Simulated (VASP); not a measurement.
Method: PBE GGA, VASP's PBE PAW potentials (set 64) (plane waves; VASP).

VASP input:

KPOINTS:
```
Automatic mesh
0
Gamma
7 7 4
0.5 0.5 0.5
```

INCAR:
```
! general
SYSTEM   =  TiSe2
PREC     =  Accurate
ENCUT    =  300
LREAL    =  .False.
LASPH    =  .True.

! electronic loop
EDIFF    =  1E-6
NELM     =  100
ALGO     =  Normal
LMAXMIX  =  4

! smearing
ISMEAR   =  -1
SIGMA    =  0.1

! functional
GGA      =  PE

! ions
ISIF     =  2

! output
LWAVE    =  .False.
LCHARG   =  .False.
```

POSCAR:
```
TiSe2
1
    3.6312580000     0.0000000000     0.0000000000
   -1.8156290000     3.1447620000     0.0000000000
    0.0000000000     0.0000000000     6.4809300000
Ti Se
1 2
Direct
  0.0000000000   0.0000000000   0.0000000000
  0.3333330000   0.6666670000   0.2399300000
  0.6666670000   0.3333330000   0.7600700000
```

POTCAR, in this order: Ti_sv Se (PBE.64 set). Program: vasp_std.

The run wrote:

File OSZICAR:
```
       N       E                     dE             d eps       ncg     rms          rms(c)
DAV:   1     0.149221499126E+03    0.14922E+03   -0.87247E+03  1824   0.989E+02
DAV:   2    -0.952207010489E+01   -0.15874E+03   -0.15642E+03  2168   0.292E+02
DAV:   3    -0.213809048051E+02   -0.11859E+02   -0.11631E+02  2584   0.818E+01
DAV:   4    -0.216730275551E+02   -0.29212E+00   -0.29205E+00  2392   0.128E+01
DAV:   5    -0.216844829704E+02   -0.11455E-01   -0.11455E-01  2624   0.195E+00    0.120E+01
DAV:   6    -0.202783597444E+02    0.14061E+01   -0.55010E+01  2576   0.489E+01    0.140E+01
DAV:   7    -0.186715403198E+02    0.16068E+01   -0.42779E+01  2656   0.394E+01    0.541E+00
DAV:   8    -0.181980967142E+02    0.47344E+00   -0.51852E+00  2304   0.158E+01    0.196E+00
DAV:   9    -0.181685904424E+02    0.29506E-01   -0.19653E-01  2184   0.336E+00    0.815E-01
DAV:  10    -0.181651307963E+02    0.34596E-02   -0.87255E-02  2648   0.191E+00    0.269E-01
DAV:  11    -0.181653844362E+02   -0.25364E-03   -0.27898E-02  2496   0.103E+00    0.226E-01
DAV:  12    -0.181644850128E+02    0.89942E-03   -0.55566E-03  2432   0.477E-01    0.296E-02
DAV:  13    -0.181645058714E+02   -0.20859E-04   -0.75127E-05  1864   0.746E-02    0.277E-02
DAV:  14    -0.181644942837E+02    0.11588E-04   -0.13939E-04  2792   0.687E-02    0.764E-03
DAV:  15    -0.181644954335E+02   -0.11498E-05   -0.85247E-06  2120   0.221E-02    0.313E-03
DAV:  16    -0.181644955200E+02   -0.86468E-07   -0.11051E-06  1072   0.860E-03
   1 F= -.18164496E+02 E0= -.18151558E+02  d E =-.258754E-01
```

**OUTCAR**
```
------------------------ aborting loop because EDIFF is reached ----------------------------------------
  FORCE on cell =-STRESS in cart. coord.  units (eV):
  Direction    XX          YY          ZZ          XY          YZ          ZX
  --------------------------------------------------------------------------------------
  Total       -1.8599313     -1.8599316     -1.2184011      0.0000000      0.0000000     -0.0000000
  in kB      -40.2647731    -40.2647814    -26.3765894      0.0000000      0.0000000     -0.0000000
  external PRESSURE =     -35.6353813 kB  Pullay stress =       0.0000000 kB
  volume of cell :       74.01
      direct lattice vectors                 reciprocal lattice vectors
     3.631258000  0.000000000  0.000000000     0.275386657  0.158994544  0.000000000
    -1.815629000  3.144762000  0.000000000     0.000000000  0.317989088  0.000000000
     0.000000000  0.000000000  6.480930000     0.000000000  0.000000000  0.154298843
  FREE ENERGIE OF THE ION-ELECTRON SYSTEM (eV)
  ---------------------------------------------------
  free  energy   TOTEN  =       -18.1644955200 eV

  energy  without entropy=      -18.1386200766  energy(sigma->0) =      -18.15155780
```
(Selected blocks of OUTCAR.)

At this cut-off the stress carries a Pulay error, which pulls relaxed volumes low.

The structure comes from a computed database's TiSe2 entry; how it stands against other phases isn't given here. The cell was not relaxed at this level.
